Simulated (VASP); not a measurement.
Wanted: the native input for a VASP 6.6.1 run.

| Item | Value |
| --- | --- |
| Task | single point |
| Functional | LDA |
| Potentials or basis | VASP PAW LDA potentials, release 64 (Al, P, Mg, S) |
| Cutoff | 520 eV |
| k mesh | 6 × 6 × 2 |
| Occupations | gaussian, width 0.03 eV |
| Spin | no spin polarisation |
| Dipole correction | no |
| Further INCAR settings | LREAL = Auto; ALGO = Fast; EDIFF = 1e-06; NBANDS = 46 |

The structure of MgAlPS (an interface model) lies in POSCAR:

```
MgAlPS
1.0
    3.9554811115      0.0000000000      0.0000000000
    0.0000000000      5.5938950236      0.0000000000
    0.0000000000      0.0000000000     15.5331850513
Al P Mg S
4 4 4 4
Direct
    0.0000000000     -0.0086871352      0.0031258063
    0.5000000000      0.4749823338      0.1221933806
    0.0000000000      0.9749823338      0.2425096426
    0.5000000000      0.4913128648      0.3615772169
    0.5000000000      0.2241975145      0.0003121982
    0.0000000000      0.7196401465      0.1198058951
    0.5000000000      0.2196401465      0.2448971281
    0.0000000000      0.7241975145      0.3643908250
    0.0000000000      1.0102658264      0.4876902579
    0.5000000000      0.5288452952      0.6166810218
    0.0000000000      1.0288452952      0.7480220014
    0.5000000000      0.5102658264      0.8770127653
    0.5000000000      0.2719580052      0.4885957051
    0.0000000000      0.7787980136      0.6204932138
    0.5000000000      0.2787980136      0.7442098094
    0.0000000000      0.7719580052      0.8761073181
```

The cell was built by a generator and needn't be a form met in nature.

One way to write it, as run:

INCAR

```
SYSTEM = MgAlPS
PREC = Accurate
ENCUT = 520
EDIFF = 1E-6
ISMEAR = 0
SIGMA = 0.03
LREAL = Auto
LASPH = .TRUE.
NELM = 100
ALGO = Fast
ISIF = 2
LWAVE = .FALSE.
LCHARG = .FALSE.
GGA = CA
NBANDS = 46
```

KPOINTS

```
regular mesh
0
G
  6 6 2
  0 0 0
```

Potentials or basis: VASP PAW LDA potentials, release 64 (Al, P, Mg, S).

Launch:

```console
$ cat potpaw_LDA.64/Al/POTCAR potpaw_LDA.64/P/POTCAR potpaw_LDA.64/Mg/POTCAR potpaw_LDA.64/S/POTCAR > POTCAR
$ mpirun -np 1 vasp_std > vasp.out
```

It gave:

The pressure is -2.0 GPa and the largest force is 0.017 eV/Å. The band gap on the k mesh is 1.84 eV, direct.

Wall time 8.3 min on 1 thread of Intel(R) Xeon(R) Platinum 8375C CPU @ 2.90GHz (Ice Lake), with other jobs on the host, peak memory 0.48 GiB.
